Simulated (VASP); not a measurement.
Level of theory: PBEsol GGA, VASP's PBE PAW potentials (set 64) (plane waves; VASP).

VASP ran on this input.

INCAR:
```
! general
SYSTEM  = HfO2
PREC    = Accurate
ENCUT   = 520   ! plane-wave cut-off (eV)
LREAL   = F
LASPH   = T

! electronic loop
EDIFF   = 1E-7
NELM    = 100
ALGO    = Normal   ! blocked Davidson
LMAXMIX = 6   ! l cut-off of mixed one-centre charges

! smearing
ISMEAR  = -5

! functional
GGA     = PS   ! PBEsol

! ions
ISIF    = 2   ! forces and stress, cell fixed

! output
LWAVE   = F
LCHARG  = T
LORBIT  = 11   ! lm-projected
NEDOS   = 601   ! DOS grid
```

### POSCAR
```
HfO2
3.5497950
  0.0000000000   0.7071068128   0.7071068128
  0.7071068128   0.0000000000   0.7071068128
  0.7071068128   0.7071068128   0.0000000000
Hf O
1 2
direct
  0.0000000000   0.0000000000   0.0000000000
  0.2500000000   0.2500000000   0.2500000000
  0.7500000000   0.7500000000   0.7500000000
```

File KPOINTS:
```
Automatic mesh
0
Gamma
9 9 9
0 0 0
```

POTCAR, in this order: Hf_pv O (PBE.64 set). Program: vasp_std.

Q: Predict the energy per atom (σ→0).

A: 
| Quantity | Result |
|---|---|
| energy per atom (σ→0) | -10546 meV/atom |

### OSZICAR
```
...
DAV:   8    -0.316459339639E+02    0.34919E-01   -0.17697E-01  1358   0.445E+00    0.511E+00
DAV:   9    -0.316371583700E+02    0.87756E-02   -0.33225E-02  1274   0.168E+00    0.176E+00
DAV:  10    -0.316369452486E+02    0.21312E-03   -0.36527E-03  1394   0.480E-01    0.264E-01
DAV:  11    -0.316369254588E+02    0.19790E-04   -0.22030E-04  1204   0.127E-01    0.173E-01
DAV:  12    -0.316369270738E+02   -0.16150E-05   -0.21258E-05  1394   0.369E-02    0.212E-02
DAV:  13    -0.316369273431E+02   -0.26934E-06   -0.17216E-06  1347   0.103E-02    0.978E-03
DAV:  14    -0.316369273674E+02   -0.24237E-07   -0.12022E-07   938   0.308E-03
   1 F= -.31636927E+02 E0= -.31636927E+02  d E =0.000000E+00
```

The structure comes from a measured HfO2 entry (Fm-3m) of the Crystallography Open Database, whose conditions weren't checked. It was relaxed first, which changed the volume by -5 %.
